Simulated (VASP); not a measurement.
Computed with LDA (Ceperley-Alder, Perdew-Zunger), VASP's LDA PAW potentials (set 64) (plane waves; VASP 6.6.1).

A VASP calculation is set up with these files.

**KPOINTS**
```
Automatic mesh
0
Gamma
7 7 7
0 0 0
```

INCAR:
```
ALGO = Normal
EDIFF = 1E-6
EDIFFG = -0.02
ENCUT = 500
IBRION = 2
ISIF = 3
ISMEAR = 1
LASPH = .TRUE.
LCHARG = .FALSE.
LMAXMIX = 4
LREAL = .FALSE.
LWAVE = .FALSE.
NELM = 100
NSW = 40
PREC = Accurate
PSTRESS = 100
SIGMA = 0.1
SYSTEM = V3Si
```

### POSCAR
```
V3Si
1.0
  4.5773591914   0.0000000000   0.0000000000
  0.0000000000   4.5773591914   0.0000000000
  0.0000000000   0.0000000000   4.5773591914
V Si
6 2
Cart
  1.1443397979   0.0000000000   2.2886795957
  2.2886795957   1.1443397979   0.0000000000
  2.2886795957   3.4330193936   0.0000000000
  3.4330193936   0.0000000000   2.2886795957
  0.0000000000   2.2886795957   3.4330193936
  0.0000000000   2.2886795957   1.1443397979
  2.2886795957   2.2886795957   2.2886795957
  0.0000000000   0.0000000000   0.0000000000
```

POTCAR, in this order: V_sv Si (LDA.64 set). Program: vasp_std.

Problem. Predict the energy per atom (σ→0), volume per atom, band gap (on the k-mesh).

Solution. 
- energy per atom (σ→0) = -9.447 eV/atom
- band gap (on the k-mesh) = none (metal, semimetal or under 0.01 eV)
- volume per atom = 11.75 Å³/atom

### OSZICAR
```
...
DAV:   3    -0.756043842979E+02    0.88365E-01   -0.42318E-01  2115   0.374E+00    0.137E+00
DAV:   4    -0.755831986268E+02    0.21186E-01   -0.17569E-01  2249   0.132E+00    0.439E-01
DAV:   5    -0.755797225358E+02    0.34761E-02   -0.18259E-02  2425   0.698E-01    0.315E-01
DAV:   6    -0.755795449403E+02    0.17760E-03   -0.13111E-03  2536   0.239E-01    0.692E-02
DAV:   7    -0.755794402066E+02    0.10473E-03   -0.68665E-04  2396   0.821E-02    0.199E-02
DAV:   8    -0.755794419379E+02   -0.17313E-05   -0.18987E-05  1824   0.219E-02    0.948E-03
DAV:   9    -0.755794422094E+02   -0.27145E-06   -0.25387E-06  1829   0.696E-03
   3 F= -.69712198E+02 E0= -.69710403E+02  d E =-.311439E-01
```

The compound is V3Si in the A15 structure. This run relaxes it under an external pressure of 10 GPa. Symmetry was kept, so distortions that lower it aren't found. The run is not spin-polarised, so no magnetic state was tried.
